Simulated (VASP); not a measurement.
Level of theory: PBE GGA, VASP's PBE PAW potentials (set 64) (plane waves; VASP).

A VASP calculation is set up with these files.

INCAR:
```
EDIFF=1E-6   ! SCF stop (eV)
ISPIN=2
PREC=Normal
GGA=PE   ! PBE
IDIPOL=3
DIPOL=0.5 0.5 0.5
LASPH=.True.   ! aspherical one-centre terms
LMAXMIX=4
SYMPREC=1E-4
NUPDOWN=1
NELM=100
ENCUT=450
NELMIN=4
LDIPOL=.True.
LVHAR=.True.
ISMEAR=0
SYSTEM=N in layer 6 of a Ge(100) film
LREAL=Auto
LWAVE=.False.
MAGMOM=60*0.0167
LCHARG=.False.
LORBIT=11   ! lm-projected
ALGO=Normal   ! blocked Davidson
SIGMA=0.05
```

### POSCAR
```
N in layer 6 of a Ge(100) film
31.3220
  0.2600686418   0.0000000000   0.0000000000
  0.0000000000   0.2600686418   0.0000000000
  0.0000000000   0.0000000000   1.0000000000
Ge N H
43 1 16
direct
  0.0001573849   0.9999988844   0.2706208928
  0.2500061678   0.0000110911   0.3154134139
  0.2499667860   0.2502436498   0.3619060788
  0.0021979042   0.2495163975   0.4085934414
  0.0242862245   0.0004687421   0.4585076071
  0.2508152646   0.2232676929   0.5413467723
  0.0005254577   0.2477534501   0.5914738335
  0.9996918083   0.9999754597   0.6381739359
  0.2500254914   0.9999981880   0.6845642481
  0.2499855577   0.2498133059   0.7292467751
  0.0008138216   0.5000012942   0.2706027610
  0.2500142395   0.5000059288   0.3154122159
  0.2499652099   0.7497493403   0.3618897354
  0.0023536774   0.7504585637   0.4086217651
  0.9998659572   0.4999623749   0.4537601473
  0.2500524964   0.5000727324   0.4994943735
  0.2507637010   0.7764771223   0.5415602830
  0.0005251362   0.7522545944   0.5914943262
  0.0021387810   0.4999619866   0.6377918029
  0.2500730114   0.5000057550   0.6846774680
  0.2499849100   0.7501763438   0.7292471520
  0.4998414879   0.9999865833   0.2706223956
  0.7500134447   0.0000418314   0.3152978098
  0.7499636524   0.2477433446   0.3622639416
  0.4977822222   0.2495364026   0.4086183660
  0.4751537845   0.0005322738   0.4588796412
  0.7501531280   0.0000272299   0.5004762749
  0.7499452259   0.2500026112   0.5460872993
  0.4994844607   0.2479952278   0.5915232178
  0.5002810820   0.0000085189   0.6381484617
  0.7499816805   0.0000076226   0.6845491496
  0.7500302520   0.2491744156   0.7292709361
  0.4991714492   0.4999993902   0.2705986612
  0.7499798305   0.4999351949   0.3151969293
  0.7499648243   0.7523893724   0.3622750408
  0.4976290693   0.7504542222   0.4086435486
  0.5001154119   0.4999610431   0.4537682911
  0.7500162156   0.5000034520   0.5000672037
  0.7499465071   0.7499769715   0.5460906852
  0.4994922690   0.7519899463   0.5915335977
  0.4980604438   0.4999607259   0.6378153645
  0.7499133858   0.4999924234   0.6847400501
  0.7500308843   0.7508153074   0.7292654381
  0.2524755292   0.0017868184   0.5009483701
  0.9999081953   0.1500234933   0.2397090669
  0.9999111799   0.8499673997   0.2397069992
  0.3996793260   0.2500894007   0.7603141066
  0.1003220240   0.2500847156   0.7603169870
  0.9998514448   0.6500655958   0.2396971190
  0.9998379955   0.3499344816   0.2397015198
  0.3996778442   0.7499052973   0.7603141617
  0.1003226058   0.7499105755   0.7603172843
  0.5000977118   0.1500249994   0.2397094051
  0.5000952978   0.8499667650   0.2397075712
  0.8997202055   0.2501423751   0.7603310283
  0.6002915585   0.2501639971   0.7603248109
  0.5001530529   0.6500672037   0.2396950527
  0.5001662356   0.3499315453   0.2396989557
  0.8997188365   0.7498526164   0.7603299721
  0.6002942563   0.7498307114   0.7603232561
```

### KPOINTS
```
Automatic mesh
0
Gamma
3 3 1
0 0 0
```

POTCAR, in this order: Ge N H (PBE.64 set). Program: vasp_std. Read from the step before: WAVECAR.

What will the output report for the number of irreducible k-points (NKPTS), largest plane-wave count, number of space-group operations, FFT grid (NGX, NGY, NGZ)?

```yaml
number of irreducible k-points (NKPTS): 5
largest_plane_wave_count: 45112
number_of_space_group_operations: 1
FFT grid (NGX, NGY, NGZ): 42 × 42 × 168
```

The cell is a thin slab with vacuum, built from Ge (diamond).
